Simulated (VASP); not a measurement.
# CaGe2Au2: interstitial Li from one void to a neighbouring one

How hard is this move in CaGe2Au2: interstitial Li from one void to a neighbouring one? Both ends are relaxed first, then a band of images between them. The start is a cell from a database of measured crystal structures.

Calculated with VASP 6.6.1; PBEsol; plane waves and PAW (Au, Ge, Ca_pv), in the first sound run; inputs show where later runs differ.

Report form: the programs' logs are mostly left out.

### 1. The host crystal

It takes space group I4/mmm (No. 139, tetragonal). Conventional cell: a = 4.430 Å, b = 4.430 Å, c = 10.230 Å, α = 90.00°, β = 90.00°, γ = 90.00°. Nearest to Au lie 4 Ge at 2.58 Å and 4 Au at 3.13 Å and 4 Ca at 3.38 Å. Nearest to Ge lie 1 Ge at 2.48 Å and 4 Au at 2.58 Å and 4 Ca at 3.37 Å. Nearest to Ca lie 8 Ge at 3.37 Å and 8 Au at 3.38 Å. Farther neighbours are not listed.

Structure file:

```
Au Ge Ca
1.0
    -2.21500    2.21500    5.11500
     2.21500   -2.21500    5.11500
     2.21500    2.21500   -5.11500
Au Ge Ca
2 2 1
Direct
  0.25000 0.75000 0.50000
  0.75000 0.25000 0.50000
  0.62100 0.62100 0.00000
  0.37900 0.37900 0.00000
  0.00000 0.00000 0.00000
```

### 2. Relax the host

First cell and atoms are relaxed at a raised cutoff, so that later runs start from this functional's own cell.

File INCAR:

```
SYSTEM = CaGe2Au2
PREC = Accurate
ENCUT = 350
EDIFF = 1E-06
NELM = 120
ISMEAR = 0
SIGMA = 0.1
LREAL = .FALSE.
ALGO = Normal
GGA = PS
NBANDS = 25
LORBIT = 11
LWAVE = .FALSE.
LCHARG = .FALSE.
KPAR = 3
IBRION = 2
NSW = 40
ISIF = 3
EDIFFG = -0.02
POTIM = 0.4
```

File POSCAR:

```
CaGe2Au2
1.0
   -2.2150000000      2.2150000000      5.1150000000
    2.2150000000     -2.2150000000      5.1150000000
    2.2150000000      2.2150000000     -5.1150000000
Au Ge Ca
2 2 1
Direct
    0.2500000000      0.7500000000      0.5000000000
    0.7500000000      0.2500000000      0.5000000000
    0.6210000000      0.6210000000      0.0000000000
    0.3790000000      0.3790000000      0.0000000000
    0.0000000000      0.0000000000      0.0000000000
```

File KPOINTS:

```
Automatic mesh
0
Gamma
6 6 6
0 0 0
```

PAW data sets: Au, Ge and Ca_pv (PBE family, release 64).

The run is started by

```sh
$ mpirun -np 3 vasp_std
```

The job ended after 84 s (3 MPI ranks of AMD EPYC 9R45, shared host; peak memory 0.76 GiB).

The k-mesh is coarse for a metal. The PAW data sets were made with PBE, which is usual practice but a small mismatch for other functionals. The data set Ge keeps the semicore shell frozen, which is cheaper and a little less accurate. The run keeps the 16 symmetry operations of its start, so it cannot find a distortion of lower symmetry.

Relaxation path:

| step | energy less that of the first step (eV) | largest force (eV/Å) | pressure (GPa) | volume (Å³) |
| --- | --- | --- | --- | --- |
| 1 | 0.0000 | 0.4320 | 0.55 | 100.38 |
| 2 | -0.0087 | 0.0746 | -0.47 | 101.18 |
| 3 | -0.0087 | 0.0828 | -0.45 | 101.17 |
| 4 | -0.0105 | 0.0188 | -0.03 | 100.63 |
| 5 | -0.0106 | 0.0066 | 0.10 | 100.43 |
| 6 | -0.0117 | 0.0089 | 0.11 | 100.39 |
| 7 | -0.0126 | 0.0409 | 0.11 | 100.29 |
| 8 | -0.0126 | 0.0376 | 0.11 | 100.30 |
| 9 | -0.0126 | 0.0154 | -0.13 | 100.54 |

| conventional cell, symmetrised | before | after | change |
| --- | --- | --- | --- |
| a (Å) | 4.430 | 4.412 | -0.4 % |
| b (Å) | 4.430 | 4.412 | -0.4 % |
| c (Å) | 10.230 | 10.328 | +1.0 % |
| volume (Å³/atom) | 20.08 | 20.11 | +0.2 % |

The atoms that moved most (Å, as changes of fractional coordinates times the final cell):

| atom | dx | dy | dz | length |
| --- | --- | --- | --- | --- |
| Ge3 | 0.000 | 0.000 | -0.033 | 0.033 |
| Ge4 | 0.000 | 0.000 | 0.033 | 0.033 |

Final coordinates:

```cif
data_structure
_symmetry_space_group_name_H-M 'P 1'
_symmetry_Int_Tables_number 1
_cell_length_a 6.0334
_cell_length_b 6.0334
_cell_length_c 6.0334
_cell_angle_alpha 137.103
_cell_angle_beta 137.103
_cell_angle_gamma 62.280
_cell_volume 100.54
loop_
_atom_site_label
_atom_site_type_symbol
_atom_site_fract_x
_atom_site_fract_y
_atom_site_fract_z
_atom_site_occupancy
Au1 Au 0.25000 0.75000 0.50000 1
Au2 Au 0.75000 0.25000 0.50000 1
Ge3 Ge 0.61782 0.61782 0.00000 1
Ge4 Ge 0.38218 0.38218 0.00000 1
Ca5 Ca 0.00000 0.00000 0.00000 1
```

This step gave:

```yaml
electronic_cycles: 58
electrons: 38
free_energy_toten: -22.17 eV
energy_at_zero_smearing: -22.17 eV
fermi_energy: 6.209 eV
metallic: yes
```

The run ended after 9 ionic steps, 0.013 eV below its first step, once forces and stress met EDIFFG = -0.02.

### 3. Relax the start

This step: PBEsol; plane waves and PAW (Au, Ge, Ca_pv, Li) (VASP 6.6.1).

System of this step: LiCa4Ge8Au8. The cell holds 21 atoms: 8 Au, 8 Ge, 4 Ca and 1 Li. Cell: a = 10.328 Å, b = 6.240 Å, c = 12.067 Å, α = 90.0°, β = 148.9°, γ = 90.0°. It derives from CaGe2Au2. Nearest the centre at fractional (0.222, 0.500, 0.250): Li21 at 1.56 Å, Ca20 at 1.57 Å, Ge15 at 1.83 Å, Ge11 at 2.15 Å, Au3 at 2.76 Å, Au7 at 2.78 Å, Au5 at 3.25 Å, Au1 at 3.27 Å.

A path needs two true minima; the start is relaxed with symmetry off.

File INCAR:

```
SYSTEM = LiCa4Ge8Au8
PREC = Normal
ENCUT = 280
EDIFF = 1E-05
NELM = 120
ISMEAR = 1
SIGMA = 0.15
LREAL = Auto
ALGO = Fast
GGA = PS
NBANDS = 97
LORBIT = 11
LWAVE = .FALSE.
LCHARG = .FALSE.
KPAR = 3
IBRION = 2
NSW = 60
ISIF = 2
EDIFFG = -0.05
POTIM = 0.4
MAXMIX = 40
ISYM = 0
```

File POSCAR:

```
LiCa4Ge8Au8
1.0
    0.0000000000      0.0000000000     10.3279839780
    4.4123825598     -4.4123825598      0.0000000000
    4.4123825598      4.4123825598    -10.3279839780
Au Ge Ca Li
8 8 4 1
Direct
    0.5032851751      0.2489211408      0.2526452882
    0.4999628414      0.2449947379      0.7490984432
    0.0008060825      0.7474660598      0.2501000930
    0.0017897239      0.7506021922      0.7507310217
    0.4970281095      0.7487001487      0.2479617270
    0.5008808803      0.7512671705      0.7514472188
   -0.0023391979      0.2488108098      0.2476450349
    0.0042576960      0.2464425870      0.7523081881
    0.6070565228     -0.0018632773     -0.0104256049
    0.6177687712     -0.0014410206      0.4995273587
    0.1193688794      0.5073199898      0.0022795349
    0.1251998735      0.5031639791      0.5060952888
    0.3776036898      0.0025701960     -0.0049000319
    0.3783218250      0.0030286724      0.4974654556
    0.8796847168      0.5019778610     -0.0023044133
    0.8814960503      0.5001357470      0.5002970487
    0.0039866544     -0.0006740551      0.0033653361
   -0.0011672476     -0.0035125751      0.4998037841
    0.5013342937      0.5044215297     -0.0004365596
    0.4965165660      0.5027846303      0.4971244281
    0.2210610834      0.2495043742      0.2507408551
```

File KPOINTS:

```
Automatic mesh
0
Gamma
3 3 3
0 0 0
```

PAW data sets: Au, Ge, Ca_pv and Li (PBE family, release 64).

The run is started by

```sh
$ mpirun -np 3 vasp_std
```

Wall time 14 min (3 MPI ranks); peak memory 1.1 GiB; 43 min of CPU time.

This run has no spin polarisation. Its electron count is odd, so without a moment it is a metal by construction.

Step by step:

| step | energy less that of the first step (eV) | largest force (eV/Å) |
| --- | --- | --- |
| 1 | 0.0000 | 2.2019 |
| 2 | -0.4962 | 1.7005 |
| 3 | -0.9609 | 0.9442 |
| 4 | -0.9660 | 0.8264 |
| 5 | -1.0850 | 0.4831 |
| 6 | -1.1270 | 0.3190 |
| 7 | -1.1486 | 0.1743 |
| 8 | -1.1503 | 0.1545 |
| 9 | -1.1568 | 0.1252 |
| 10 | -1.1618 | 0.0937 |
| 11 | -1.1585 | 0.2326 |
| 12 | -1.1626 | 0.1283 |
| 13 | -1.1673 | 0.0911 |
| 14 | -1.1709 | 0.1230 |
| 15 | -1.1750 | 0.0729 |
| 16 | -1.1757 | 0.0671 |
| 17 | -1.1757 | 0.0741 |
| 18 | -1.1773 | 0.0445 |

The atoms that moved most (Å):

| atom | dx | dy | dz | length |
| --- | --- | --- | --- | --- |
| Ca17 | -0.408 | -0.025 | -0.011 | 0.409 |
| Ca20 | 0.396 | 0.026 | 0.012 | 0.397 |
| Li21 | -0.001 | -0.013 | 0.280 | 0.281 |
| Au4 | -0.006 | -0.004 | 0.158 | 0.159 |
| Au6 | -0.012 | -0.009 | -0.119 | 0.120 |
| Ge9 | 0.069 | 0.041 | -0.018 | 0.082 |
| Ge12 | -0.057 | -0.009 | -0.032 | 0.066 |
| Au8 | 0.008 | -0.031 | -0.054 | 0.063 |

Final coordinates:

```cif
data_structure
_symmetry_space_group_name_H-M 'P 1'
_symmetry_Int_Tables_number 1
_cell_length_a 10.3280
_cell_length_b 6.2401
_cell_length_c 12.0667
_cell_angle_alpha 90.000
_cell_angle_beta 148.860
_cell_angle_gamma 90.000
_cell_volume 402.15
loop_
_atom_site_label
_atom_site_type_symbol
_atom_site_fract_x
_atom_site_fract_y
_atom_site_fract_z
_atom_site_occupancy
Au1 Au 0.49681 0.25041 0.24953 1
Au2 Au 0.49958 0.24892 0.74967 1
Au3 Au 0.99846 0.74898 0.24929 1
Au4 Au 0.01595 0.75031 0.74956 1
Au5 Au 0.49704 0.75090 0.25018 1
Au6 Au 0.48694 0.75097 0.74904 1
Au7 Au 0.99462 0.25036 0.24919 1
Au8 Au 0.99646 0.25087 0.74971 1
Ge9 Ge 0.61776 0.00138 0.00202 1
Ge10 Ge 0.62359 0.99674 0.50411 1
Ge11 Ge 0.11533 0.50508 0.99591 1
Ge12 Ge 0.11464 0.49776 0.49865 1
Ge13 Ge 0.38588 0.00480 0.00444 1
Ge14 Ge 0.37788 0.99758 0.50026 1
Ge15 Ge 0.87420 0.50226 0.99658 1
Ge16 Ge 0.87652 0.49568 0.49469 1
Ca17 Ca 0.95391 0.95600 0.95431 1
Ca18 Ca 0.99875 0.00025 0.50008 1
Ca19 Ca 0.49744 0.49988 0.99918 1
Ca20 Ca 0.54544 0.54463 0.54492 1
Li21 Li 0.24671 0.25086 0.24923 1
```

This step gave:

```
electronic cycles       : 162
electrons               : 153
free energy (TOTEN)     : -89.8644 eV
energy at zero smearing : -89.8623 eV
Fermi energy            : 6.442 eV
```

The run ended after 18 ionic steps, 1.177 eV below its first step, once the forces on the free atoms met EDIFFG = -0.05.

### 4. Relax the end

The end state is relaxed in the same way, so that both ends share their errors.

INCAR is that of step 3.

File POSCAR:

```
LiCa4Ge8Au8
1.0
    0.0000000000      0.0000000000     10.3279839780
    4.4123825598     -4.4123825598      0.0000000000
    4.4123825598      4.4123825598    -10.3279839780
Au Ge Ca Li
8 8 4 1
Direct
    0.4970387799      0.2470379776      0.2479426342
    0.4990622203      0.2488124015      0.7522550745
    0.0027758534      0.7478010546      0.2533520101
    0.0003580539      0.7464575637      0.7498672582
    0.4983784837      0.7528127633      0.2512480046
    0.5002416789      0.7507610795      0.7487402749
   -0.0055716513      0.2541349136      0.2467427657
    0.0023037371      0.2504623897      0.7535435596
    0.6197350785     -0.0010122022      0.0010074484
    0.6202040946      0.0014045848      0.5025671569
    0.1152678647      0.4970206780      0.0018060418
    0.1148209511      0.4996109688      0.4997605484
    0.3831277827      0.0022303021     -0.0007217584
    0.3857716019     -0.0018011705      0.5012318994
    0.8781301333      0.5028525422     -0.0011168378
    0.8845675857      0.5042260078      0.5037215538
    0.0015432939      0.0007607419     -0.0001068680
   -0.0012757194      0.0000457318      0.5001080545
    0.5000105880      0.5034073084     -0.0012788978
    0.4952224843      0.5069092458      0.4999983036
    0.2274564340      0.7456236364      0.2571724891
```

KPOINTS is that of step 3.

The run is started by

```sh
$ mpirun -np 3 vasp_std
```

Elapsed: 14 min, on 3 MPI ranks; peak memory 1.1 GiB.

The steps of the relaxation:

| step | energy less that of the first step (eV) | largest force (eV/Å) |
| --- | --- | --- |
| 1 | 0.0000 | 2.6129 |
| 2 | -0.5218 | 1.8871 |
| 3 | -0.9911 | 1.1677 |
| 4 | -0.9939 | 1.0461 |
| 5 | -1.1255 | 0.4469 |
| 6 | -1.1633 | 0.4140 |
| 7 | -1.1883 | 0.1664 |
| 8 | -1.1904 | 0.1372 |
| 9 | -1.1967 | 0.1101 |
| 10 | -1.1992 | 0.1129 |
| 11 | -1.1993 | 0.1428 |
| 12 | -1.2043 | 0.0913 |
| 13 | -1.2065 | 0.0752 |
| 14 | -1.2079 | 0.1113 |
| 15 | -1.2116 | 0.0891 |
| 16 | -1.2121 | 0.0764 |
| 17 | -1.2140 | 0.0605 |
| 18 | -1.2141 | 0.0659 |
| 19 | -1.2154 | 0.0389 |

The atoms that moved most (Å):

| atom | dx | dy | dz | length |
| --- | --- | --- | --- | --- |
| Ca20 | -0.024 | 0.427 | 0.046 | 0.430 |
| Ca17 | 0.004 | -0.386 | -0.044 | 0.389 |
| Li21 | 0.001 | -0.048 | 0.273 | 0.277 |
| Au8 | -0.003 | -0.012 | 0.163 | 0.164 |
| Au2 | 0.003 | -0.012 | -0.120 | 0.121 |
| Ge14 | 0.038 | -0.027 | -0.073 | 0.087 |
| Ge16 | -0.036 | -0.041 | -0.013 | 0.056 |
| Ge13 | -0.006 | 0.048 | -0.026 | 0.055 |

Final coordinates:

```xyz
21
Lattice="0.0000 0.0000 10.3280 4.4124 -4.4124 0.0000 4.4124 4.4124 -10.3280" Properties=species:S:1:pos:R:3 pbc="T T T"
Au    2.2002    0.0061    2.5377
Au    4.4198    2.2092   -2.7349
Au    4.4273   -2.1930   -2.6289
Au    6.6235    0.0160   -7.7893
Au    4.4181   -2.2177    2.5457
Au    6.6106   -0.0153   -2.5894
Au    2.2115   -0.0072   -2.5946
Au    4.4274    2.2073   -7.5954
Ge   -0.0037    0.0312    6.3586
Ge    2.2531    2.2196    1.2336
Ge    2.1820   -2.1930    1.2172
Ge    4.4119   -0.0115   -3.9887
Ge    0.0002    0.0350    3.9388
Ge    2.2418    2.1927   -1.2659
Ge    2.1975   -2.2173    9.0476
Ge    4.4115   -0.0430    3.9199
Ca    0.0072   -0.3898   -0.0272
Ca    2.2147    2.2089   -5.1910
Ca    2.2072   -2.2018    5.1410
Ca    4.4186    0.3969   -0.0034
Li    4.4262   -2.2030   -0.0341
```

This step gave:

- electronic cycles: 170
- free energy (TOTEN): -89.8663 eV
- energy at zero smearing: -89.8644 eV
- Fermi energy: 6.441 eV

The run ended after 19 ionic steps, 1.215 eV below its first step, once the forces on the free atoms met EDIFFG = -0.05.

(Part 1 of 2 ends here.)

[Lines on the potential files, build, host, timing and source positions are cut from VASP's logs without a mark.]

[Logs are printed without paths, hosts, clocks, repeated set-up lines and the standing remarks that a program may print on its own settings, such as how far it seeks lower states.]

[Hosts, paths, dates, database ids (printed as entryN), source tags and the programs' standing remarks are cut or masked in the printed files.]

[Runs that stopped without an error message from VASP are left out.]
